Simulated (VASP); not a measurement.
```yaml
crystal:
  lattice:
    - [2.25710, -3.77797, 0.00000]
    - [2.25710, 3.77797, 0.00000]
    - [0.00000, 0.00000, 4.47228]
  atoms:
    - { symbol: Ga, position: [0.15490, 0.84510, 0.91900] }
    - { symbol: Ga, position: [0.34510, 0.65490, 0.41900] }
    - { symbol: Ga, position: [0.65490, 0.34510, 0.58100] }
    - { symbol: Ga, position: [0.85498, 0.16478, 0.08100] }
```

The base run (VASP): PBE GGA, plane waves, VASP's PBE PAW potentials (set 64). Numerical set-up: 400 eV cut-off, 7×7×6 Γ-centred mesh, first-order Methfessel-Paxton smearing of 0.10 eV, potentials Ga_d.

One setting is varied; ΔE counts from the most expensive setting. KSPACING = 0.25 gives the same 7×7×6 mesh as the base run, so their agreement is no sign of convergence, and no denser mesh was run. The base run took about 4 core-minutes. Times come from single runs on busy shared machines, so they are rough: good to a factor of about 2.

Pressures at a finite cut-off, here 400 eV, hold a Pulay part, which wasn't tested here.

| setting | cost over the base run | electronic steps | ΔE (meV/atom) | pressure (GPa) |
|---|---|---|---|---|
| KGAMMA = .TRUE., KSPACING = 0.6, KPOINTS file removed | about 1/7 | 13 | -9.6 | 3.35 |
| KGAMMA = .TRUE., KSPACING = 0.5, KPOINTS file removed | about 1/6 | 13 | -27.0 | 3.04 |
| KGAMMA = .TRUE., KSPACING = 0.4, KPOINTS file removed | about 1/3 | 13 | -26.1 | 3.29 |
| KGAMMA = .TRUE., KSPACING = 0.35, KPOINTS file removed | within a factor of 2 | 12 | -12.4 | 2.98 |
| base run | reference | 12 | 0.0 | 3.16 |
| KGAMMA = .TRUE., KSPACING = 0.25, KPOINTS file removed | within a factor of 2 | 12 | 0.0 | 3.16 |

Left out are runs that failed, have no time on record or changed the cell.

The compound is Ga in the alpha structure. The cell was not relaxed at this level, it is distorted from the ideal structure.
